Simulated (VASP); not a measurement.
Level of theory: PBE GGA, VASP's PBE PAW potentials (set 64) (plane waves; VASP 6.6.1).

A VASP calculation is set up with these files.

### KPOINTS
```
Regular mesh
0
Gamma
  1 1 1
0 0 0
```

### INCAR
```
SYSTEM = La36HO53
PREC = Normal
ENCUT = 400
EDIFF = 1E-6
NELM = 100
ALGO = Fast
LREAL = Auto
LASPH = .TRUE.
ISMEAR = 0
SIGMA = 0.05
GGA = PE
LMAXMIX = 6
LWAVE = .TRUE.
LCHARG = .FALSE.
NELMIN = 4
ISYM = 0
ISPIN = 2
NUPDOWN = 1
LORBIT = 11
LHYPERFINE = .TRUE.
```

**POSCAR**
```
La36HO53
1
   11.8208521095     0.0000000000     0.0000000000
   -5.9104260547    10.2371572038     0.0000000000
    0.0000000000     0.0000000000    12.3173448209
La O H
36 53 1
Direct
  0.2189435062   0.1029012752   0.3730529907
  0.1110862641   0.2225443702   0.1244416138
  0.2227652496   0.1108702992   0.8762175785
  0.1041347826   0.2196402845   0.6277225987
  0.2178727157   0.4475795189   0.3727822012
  0.1100627807   0.5555856483   0.1223359498
  0.2217037692   0.4443630979   0.8764410977
  0.1108334983   0.5547468419   0.6239951336
  0.2232068876   0.7788463836   0.3765297351
  0.1109720847   0.8876858622   0.1224525991
  0.2233463537   0.7787305286   0.8758581847
  0.1116906251   0.8892123179   0.6243030417
  0.5547836712   0.1109048414   0.3762018253
  0.4442554778   0.2219026236   0.1248091897
  0.5554218600   0.1104718156   0.8775421555
  0.4472605171   0.2180849630   0.6270210706
  0.5632749908   0.4492942860   0.3730893908
  0.4448962190   0.5555544929   0.1238385574
  0.5556032826   0.4450853828   0.8758511174
  0.4487718490   0.5642590172   0.6276731874
  0.5557346406   0.7771413927   0.3759855132
  0.4434180047   0.8889327859   0.1244133757
  0.5569690690   0.7797267244   0.8781369128
  0.4436176902   0.8895032888   0.6234922834
  0.8898871131   0.1118621156   0.3764567554
  0.7788465171   0.2231843747   0.1243054470
  0.8881112823   0.1110755524   0.8778401603
  0.7788346995   0.2233303219   0.6234624341
  0.8889866741   0.4437440248   0.3766082333
  0.7788689170   0.5564607420   0.1222247793
  0.8886150340   0.4434471366   0.8758309346
  0.7769586356   0.5554532142   0.6237239894
  0.8879102860   0.7778093366   0.3767031549
  0.7780032900   0.8881633576   0.1244518252
  0.8876736818   0.7776721850   0.8758535186
  0.7780783432   0.8884996277   0.6234339251
  0.2215175081   0.1108469166   0.1770099051
  0.1163691169   0.2241675463   0.3268449064
  0.0002875370   0.0003441662   0.0000666652
  0.2238663602   0.1159155063   0.6746259698
  0.1110908131   0.2218724435   0.8237662589
  0.0000302133   0.9994693435   0.4997173806
  0.2224320411   0.4450071743   0.1765671053
  0.1107793634   0.5573224650   0.3224606933
  0.0001517829   0.3332785938   0.9999340181
  0.2255997796   0.4432780791   0.6742980788
  0.1114837475   0.5562765057   0.8231424130
  0.0000901087   0.3337449619   0.5002932748
  0.2211352811   0.7763321157   0.1767922360
  0.1084668821   0.8856137867   0.3222817119
  0.9997907198   0.6665055045   0.0001128451
  0.2210746359   0.7762091841   0.6767899462
  0.1098646080   0.8881713341   0.8233146792
  0.9997502521   0.6662343214   0.5001849093
  0.5566199555   0.1120533175   0.1774424558
  0.4425139691   0.2259211596   0.3274611968
  0.3335072764   0.0005182073   0.9998086573
  0.5576877728   0.1115631101   0.6771896389
  0.4456376904   0.2235354555   0.8228008079
  0.3329831998   0.9993350981   0.5000423989
  0.5560960234   0.4440409454   0.1767855703
  0.4413683453   0.5506702453   0.3257960126
  0.3335388154   0.3333589546   0.0001854003
  0.5501491582   0.4419003358   0.6729954391
  0.4443230742   0.5566314264   0.8238482240
  0.5549341470   0.7778217201   0.1768559180
  0.4458075834   0.8886725885   0.3232225335
  0.3331927447   0.6664304805   0.0000443008
  0.5565426689   0.7813162297   0.6779646484
  0.4455931751   0.8891094900   0.8231318651
  0.3337155260   0.6669906251   0.4999386134
  0.8891383529   0.1105378481   0.1775218017
  0.7765679996   0.2212213723   0.3235019839
  0.6667911098   0.0000617055   0.0000929534
  0.8871507847   0.1095883758   0.6775540272
  0.7764947633   0.2211491535   0.8229476837
  0.6669350805   0.0002622227   0.5000559355
  0.8886500683   0.4453705641   0.1769968361
  0.7799600292   0.5556851009   0.3224837214
  0.6662361192   0.3332632383   0.0000173148
  0.8884781584   0.4454160115   0.6769124589
  0.7774742793   0.5546242131   0.8225878391
  0.6670507433   0.3338263381   0.5005565458
  0.8898705995   0.7779097673   0.1768465936
  0.7780985177   0.8904548475   0.3231566569
  0.6666264030   0.6664645448   0.0001584283
  0.8900282220   0.7780035924   0.6767599233
  0.7782905483   0.8902462943   0.8231368123
  0.6670625120   0.6676065547   0.4995526060
  0.3307855696   0.3322888850   0.5014727390
```

POTCAR, in this order: La O H (PBE.64 set). Program: vasp_gam. Read from the step before: WAVECAR. The INCAR's line for the spin-polarised start is left out here.

Output

OUTCAR:
```
 ion  position               nearest neighbor table
   1  0.219  0.103  0.373-  50 2.31  56 2.36  38 2.36  37 2.42  60 2.72  42 2.73
   2  0.111  0.223  0.124-  72 2.36  37 2.36  43 2.37  38 2.49  45 2.74  39 2.74  63 2.74
   3  0.223  0.111  0.876-  41 2.37  53 2.37  59 2.37  40 2.48  57 2.73  39 2.74  63 2.74
   4  0.104  0.220  0.628-  75 2.30  40 2.36  46 2.36  41 2.42  48 2.73  42 2.75
   5  0.218  0.448  0.373-  44 2.30  38 2.36  62 2.36  43 2.42  48 2.73  71 2.74
   6  0.110  0.556  0.122-  49 2.36  78 2.36  43 2.38  44 2.47  51 2.72  45 2.73  68 2.74
   7  0.222  0.444  0.876-  47 2.37  41 2.37  65 2.37  46 2.49  45 2.73  68 2.74  63 2.74
   8  0.111  0.555  0.624-  52 2.36  81 2.37  46 2.40  47 2.45  48 2.73  54 2.74  71 2.75
   9  0.223  0.779  0.377-  44 2.36  50 2.36  67 2.37  49 2.46  60 2.72  71 2.74  54 2.75
  10  0.111  0.888  0.122-  84 2.36  49 2.36  37 2.38  50 2.46  51 2.72  57 2.73  39 2.74
  11  0.223  0.779  0.876-  70 2.37  47 2.37  53 2.37  52 2.45  57 2.74  68 2.74  51 2.75
  12  0.112  0.889  0.624-  87 2.36  52 2.37  40 2.40  53 2.45  60 2.73  42 2.74  54 2.75
  13  0.555  0.111  0.376-  73 2.36  67 2.37  56 2.40  55 2.45  60 2.74  77 2.74  83 2.75
  14  0.444  0.222  0.125-  61 2.36  55 2.37  37 2.37  56 2.50  57 2.74  80 2.74  63 2.74
  15  0.555  0.110  0.878-  76 2.36  70 2.36  59 2.38  58 2.47  57 2.73  74 2.73  80 2.73
  16  0.447  0.218  0.627-  58 2.31  64 2.36  40 2.36  59 2.41  60 2.73  83 2.74
  17  0.563  0.449  0.373-  79 2.30  56 2.36  62 2.36  61 2.42  89 2.72  83 2.74
  18  0.445  0.556  0.124-  66 2.37  43 2.37  61 2.37  62 2.49  86 2.73  63 2.74  68 2.74
  19  0.556  0.445  0.876-  59 2.36  82 2.36  65 2.37  64 2.50  86 2.74  63 2.74  80 2.74
  20  0.449  0.564  0.628-  69 2.31  46 2.36  64 2.36  65 2.42  71 2.73  89 2.74
  21  0.556  0.777  0.376-  67 2.36  85 2.37  62 2.40  66 2.45  89 2.73  71 2.74  77 2.75
  22  0.443  0.889  0.124-  49 2.37  66 2.37  55 2.38  67 2.45  57 2.74  68 2.75  74 2.75
  23  0.557  0.780  0.878-  70 2.36  88 2.36  65 2.38  69 2.47  74 2.71  86 2.73  68 2.74
  24  0.444  0.890  0.623-  69 2.36  58 2.37  52 2.37  70 2.46  60 2.72  71 2.74  77 2.75
  25  0.890  0.112  0.376-  85 2.36  73 2.37  38 2.40  72 2.45  48 2.74  42 2.74  77 2.74
  26  0.779  0.223  0.124-  78 2.37  55 2.37  72 2.37  73 2.45  45 2.73  80 2.75  74 2.75
  27  0.888  0.111  0.878-  88 2.36  76 2.37  41 2.38  75 2.47  74 2.72  45 2.73  39 2.73
  28  0.779  0.223  0.623-  58 2.36  81 2.37  75 2.37  76 2.46  48 2.73  83 2.73  77 2.74
  29  0.889  0.444  0.377-  79 2.36  44 2.37  73 2.37  78 2.46  48 2.73  83 2.74  54 2.74
  30  0.779  0.556  0.122-  78 2.36  84 2.36  61 2.38  79 2.47  51 2.72  86 2.73  80 2.74
  31  0.889  0.443  0.876-  76 2.37  82 2.37  47 2.37  81 2.45  45 2.74  80 2.74  51 2.75
  32  0.777  0.555  0.624-  81 2.36  87 2.37  64 2.40  82 2.45  83 2.73  89 2.74  54 2.74
  33  0.888  0.778  0.377-  50 2.36  79 2.37  85 2.37  84 2.46  89 2.72  42 2.73  54 2.75
  34  0.778  0.888  0.124-  84 2.36  72 2.37  66 2.37  85 2.45  86 2.74  39 2.74  74 2.75
  35  0.888  0.778  0.876-  88 2.36  53 2.36  82 2.38  87 2.45  86 2.73  39 2.75  51 2.75
  36  0.778  0.888  0.623-  75 2.36  69 2.37  87 2.37  88 2.46  89 2.73  42 2.74  77 2.74
  37  0.222  0.111  0.177-   2 2.36  14 2.37  10 2.38   1 2.42
  38  0.116  0.224  0.327-   5 2.36   1 2.36  25 2.40   2 2.49
  39  0.000  0.000  0.000-  27 2.73  10 2.74   3 2.74   2 2.74  34 2.74  35 2.75
  40  0.224  0.116  0.675-   4 2.36  16 2.36  12 2.40   3 2.48
  41  0.111  0.222  0.824-   7 2.37   3 2.37  27 2.38   4 2.42
  42  0.000  0.999  0.500-  33 2.73   1 2.73  36 2.74  25 2.74  12 2.74   4 2.75
  43  0.222  0.445  0.177-   2 2.37  18 2.37   6 2.38   5 2.42
  44  0.111  0.557  0.322-   5 2.30   9 2.36  29 2.37   6 2.47
  45  0.000  0.333  1.000-  27 2.73   6 2.73   7 2.73  26 2.73  31 2.74   2 2.74
  46  0.226  0.443  0.674-  20 2.36   4 2.36   8 2.40   7 2.49
  47  0.111  0.556  0.823-   7 2.37  11 2.37  31 2.37   8 2.45
  48  0.000  0.334  0.500-  28 2.73   8 2.73   5 2.73  29 2.73   4 2.73  25 2.74
  49  0.221  0.776  0.177-   6 2.36  10 2.36  22 2.37   9 2.46
  50  0.108  0.886  0.322-   1 2.31  33 2.36   9 2.36  10 2.46
  51  1.000  0.667  0.000-  30 2.72   6 2.72  10 2.72  31 2.75  35 2.75  11 2.75
  52  0.221  0.776  0.677-   8 2.36  12 2.37  24 2.37  11 2.45
  53  0.110  0.888  0.823-  35 2.36   3 2.37  11 2.37  12 2.45
  54  1.000  0.666  0.500-  29 2.74   8 2.74  32 2.74  33 2.75  12 2.75   9 2.75
  55  0.557  0.112  0.177-  14 2.37  26 2.37  22 2.38  13 2.45
  56  0.443  0.226  0.327-  17 2.36   1 2.36  13 2.40  14 2.50
  57  0.334  0.001  1.000-  15 2.73   3 2.73  10 2.73  11 2.74  22 2.74  14 2.74
  58  0.558  0.112  0.677-  16 2.31  28 2.36  24 2.37  15 2.47
  59  0.446  0.224  0.823-  19 2.36   3 2.37  15 2.38  16 2.41
  60  0.333  0.999  0.500-  24 2.72   9 2.72   1 2.72  16 2.73  12 2.73  13 2.74
  61  0.556  0.444  0.177-  14 2.36  18 2.37  30 2.38  17 2.42
  62  0.441  0.551  0.326-  17 2.36   5 2.36  21 2.40  18 2.49
  63  0.334  0.333  0.000-  18 2.74  19 2.74   3 2.74   7 2.74   2 2.74  14 2.74
  64  0.550  0.442  0.673-  20 2.36  16 2.36  32 2.40  19 2.50
  65  0.444  0.557  0.824-   7 2.37  19 2.37  23 2.38  20 2.42
  66  0.555  0.778  0.177-  18 2.37  22 2.37  34 2.37  21 2.45
  67  0.446  0.889  0.323-  21 2.36  13 2.37   9 2.37  22 2.45
  68  0.333  0.666  0.000-   7 2.74   6 2.74  23 2.74  11 2.74  18 2.74  22 2.75
  69  0.557  0.781  0.678-  20 2.31  24 2.36  36 2.37  23 2.47
  70  0.446  0.889  0.823-  23 2.36  15 2.36  11 2.37  24 2.46
  71  0.334  0.667  0.500-  20 2.73   9 2.74  21 2.74   5 2.74  24 2.74   8 2.75
  72  0.889  0.111  0.178-   2 2.36  34 2.37  26 2.37  25 2.45
  73  0.777  0.221  0.324-  13 2.36  29 2.37  25 2.37  26 2.45
  74  0.667  0.000  0.000-  23 2.71  27 2.72  15 2.73  26 2.75  34 2.75  22 2.75
...
```

**OSZICAR**
```
       N       E                     dE             d eps       ncg     rms          rms(c)
DAV:   1    -0.746734676304E+03   -0.74673E+03   -0.40183E-04  2406   0.267E-02    0.775E-03
RMM:   2    -0.746734679510E+03   -0.32061E-05   -0.48271E-05  2052   0.206E-02    0.423E-03
RMM:   3    -0.746734681871E+03   -0.23611E-05   -0.25784E-05  2627   0.869E-03    0.289E-03
RMM:   4    -0.746734682438E+03   -0.56641E-06   -0.78693E-06  2044   0.597E-03
   1 F= -.74673468E+03 E0= -.74673466E+03  d E =-.509580E-04  mag=     1.0000
```

### OUTCAR
```
------------------------ aborting loop because EDIFF is reached ----------------------------------------
  FORCE on cell =-STRESS in cart. coord.  units (eV):
  Direction    XX          YY          ZZ          XY          YZ          ZX
  --------------------------------------------------------------------------------------
  Total      -26.9632142    -27.1896934    -27.8146209     -0.1578225     -0.0185445     -0.0551282
  in kB      -28.9825763    -29.2260172    -29.8977476     -0.1696423     -0.0199334     -0.0592570
  external PRESSURE =     -29.3687804 kB  Pullay stress =       0.0000000 kB
  volume of cell :     1490.55
      direct lattice vectors                 reciprocal lattice vectors
    11.820852110  0.000000000  0.000000000     0.084596270  0.048841684  0.000000000
    -5.910426055 10.237157204  0.000000000     0.000000000  0.097683369  0.000000000
     0.000000000  0.000000000 12.317344821     0.000000000  0.000000000  0.081186328
 POSITION                                       TOTAL-FORCE (eV/Angst)
 -----------------------------------------------------------------------------------
      1.97991      1.05342      4.59502        -0.021295     -0.020933      0.003861
     -0.00220      2.27822      1.53279         0.002041     -0.022431     -0.007263
      1.97798      1.13500     10.79267        -0.000462     -0.010334     -0.010043
     -0.06721      2.24849      7.73188        -0.012599     -0.020139     -0.008342
     -0.06994      4.58194      4.59169        -0.017192      0.028274      0.011158
     -1.98271      5.68762      1.50685         0.003730      0.008057     -0.043352
     -0.00565      4.54901     10.79543         0.003561      0.021491     -0.016208
     -1.96864      5.67903      7.68596        -0.027653      0.012960      0.038359
     -1.96482      7.97317      4.63785         0.015940     -0.009070     -0.035438
     -3.93482      9.08738      1.50829        -0.009330      0.009144     -0.051734
     -1.96248      7.97199     10.78825        -0.036987     -0.017087     -0.034064
     -3.93535      9.10301      7.68976         0.007203     -0.003120      0.041954
      5.90252      1.13535      4.63381         0.023551      0.004478     -0.033845
      3.93994      2.27165      1.53732         0.004289     -0.017685     -0.019648
      5.91262      1.13092     10.80899         0.006351      0.023988      0.045035
      3.99803      2.23257      7.72323         0.042936      0.000600      0.003955
      4.00287      4.59950      4.59547         0.027696      0.003991      0.001802
      1.97549      5.68730      1.52536         0.000995      0.020930      0.021631
      3.93706      4.55641     10.78816         0.001106      0.002039     -0.005473
      1.96985      5.77641      7.73127         0.009605     -0.000314     -0.011679
      1.97602      7.95572      4.63114         0.003677      0.019060     -0.037450
     -0.01239      9.10014      1.53244         0.026949      0.022800      0.037605
      1.97533      7.98219     10.81632        -0.017641     -0.022702      0.032132
     -0.01340      9.10599      7.67977        -0.007331      0.002876      0.037600
      9.85807      1.14515      4.63695        -0.050034      0.004443     -0.050528
      7.88751      2.28477      1.53111        -0.010225     -0.032462      0.059132
      9.84173      1.13710     10.81266        -0.009639      0.014961      0.041369
      7.88651      2.28627      7.67940        -0.011820      0.000322      0.025755
      7.88586      4.54268      4.63881         0.004312     -0.021626     -0.030868
      5.91797      5.69658      1.50548        -0.002717     -0.003119     -0.030767
      7.88323      4.53964     10.78791        -0.002271      0.023688     -0.043402
      5.90135      5.68626      7.68262         0.018246      0.008186      0.047148
      5.89867      7.96256      4.63998        -0.016027     -0.013784     -0.043480
      3.94724      9.09227      1.53292        -0.023023      0.013939      0.031212
      5.89669      7.96115     10.78819         0.050075     -0.014585     -0.032150
      3.94614      9.09571      7.67905         0.003411     -0.014297      0.036263
      1.96337      1.13476      2.18029        -0.019266     -0.022343      0.002618
      0.05066      2.29484      4.02586         0.033417     -0.001698      0.028848
      0.00136      0.00352      0.00082         0.000463      0.007811      0.001517
      1.96118      1.18665      8.30960        -0.027456      0.025099     -0.084506
      0.00183      2.27134     10.14661        -0.009487     -0.026060     -0.011999
     -5.90693     10.23172      6.15519        -0.019715     -0.019864      0.011195
     -0.00085      4.55561      2.17484         0.007794      0.026939      0.006876
     -1.98451      5.70540      3.97186        -0.008362      0.027115      0.003471
     -1.96802      3.41183     12.31653        -0.000548     -0.002400      0.005179
      0.04682      4.53791      8.30556         0.032224     -0.016898     -0.046301
     -1.97000      5.69469     10.13893         0.057509     -0.024529     -0.025570
     -1.97151      3.41660      6.16228        -0.016966     -0.001402     -0.002271
     -1.97445      7.94743      2.17761         0.015643      0.000450     -0.007699
     -3.95218      9.06617      3.96965        -0.003925      0.020637      0.011548
      7.87905      6.82312      0.00139        -0.004701     -0.006591      0.038489
     -1.97444      7.94618      8.33626         0.011101     -0.000921     -0.023030
     -3.95078      9.09235     10.14105        -0.007865      0.073334     -0.034293
      7.88017      6.82035      6.16095        -0.000161      0.008436      0.007149
      5.91744      1.14711      2.18562        -0.038272      0.034077      0.018868
      3.89560      2.31279      4.03345         0.001608      0.027612      0.025291
      3.93928      0.00530     12.31499        -0.002458      0.009147      0.003649
      5.93296      1.14209      8.34118         0.016251     -0.027808      0.009550
      3.94663      2.28837     10.13472         0.009125     -0.018110      0.021233
     -1.97035     10.23035      6.15919         0.005319     -0.021300     -0.000966
      3.94906      4.54572      2.17753         0.003714      0.001026      0.013247
      1.96265      5.63730      4.01294        -0.024342     -0.041894      0.070045
      1.97242      3.41265      0.00228         0.002549      0.003453      0.001296
      3.89141      4.52380      8.28952        -0.013016     -0.029176     -0.031754
      1.96235      5.69832     10.14762        -0.017515      0.015598     -0.020554
      1.96254      7.96268      2.17840        -0.012793     -0.052223      0.026456
      0.01739      9.09748      3.98124        -0.008346     -0.013922      0.031790
     -0.00027      6.82235      0.00055         0.000834      0.000334     -0.000324
      1.96090      7.99846      8.35072        -0.002789     -0.023437     -0.006782
      0.01228      9.10195     10.13880        -0.002781     -0.012979      0.012782
      0.00260      6.82809      6.15792        -0.009470      0.020975      0.013709
      9.85705      1.13159      2.18660         0.041093      0.020372      0.013615
      7.87218      2.26468      3.98469         0.001944      0.001990      0.031018
      7.88167      0.00063      0.00114         0.002537      0.002068     -0.035475
      9.83916      1.12187      8.34567        -0.008440     -0.026647      0.005784
      7.87174      2.26394     10.13653         0.006284      0.011691      0.029996
      7.88219      0.00268      6.15936        -0.001944     -0.003547     -0.005346
      7.87227      4.55933      2.18013        -0.004442     -0.012599     -0.018471
      5.93546      5.68864      3.97214         0.006663      0.020524      0.005225
      5.90575      3.41167      0.00021         0.000624      0.001621     -0.000423
      7.86997      4.55979      8.33776        -0.001195      0.009935     -0.023753
      5.91234      5.67778     10.13210        -0.041989     -0.025970     -0.015077
      5.91205      3.41743      6.16553         0.033235      0.008166     -0.018526
      5.92125      7.96358      2.17828        -0.002043      0.010950     -0.006120
      3.93482      9.11573      3.98043         0.015688     -0.000805      0.033878
      3.94100      6.82270      0.00195        -0.002070     -0.004449     -0.009425
      5.92256      7.96455      8.33589        -0.008726      0.002265     -0.030146
      3.93832      9.11359     10.13886         0.005515      0.008398      0.015292
      3.93941      6.83439      6.15316         0.005779      0.014638      0.013231
      1.94620      3.40169      6.17681         0.024736      0.020372     -0.024265
 -----------------------------------------------------------------------------------
    total drift:                                0.000335      0.000668     -0.021944
  FREE ENERGIE OF THE ION-ELECTRON SYSTEM (eV)
  ---------------------------------------------------
  free  energy   TOTEN  =      -746.7346824379 eV

...
```
(Selected blocks of OUTCAR.)

This is a single-point run at fixed geometry, with forces of up to 0.09 eV/Å left on the atoms. At this cut-off the stress carries a Pulay error, which pulls relaxed volumes low.  The supercell is sampled at Γ alone, which is coarse: total energies, pressure and levels can be off, energies of defects by several tenths of an eV. The run has a spin-polarised start.

The cell is a supercell of hexagonal La2O3 (P-3m1) with a neutral defect, one H in place of one O: H_O4.
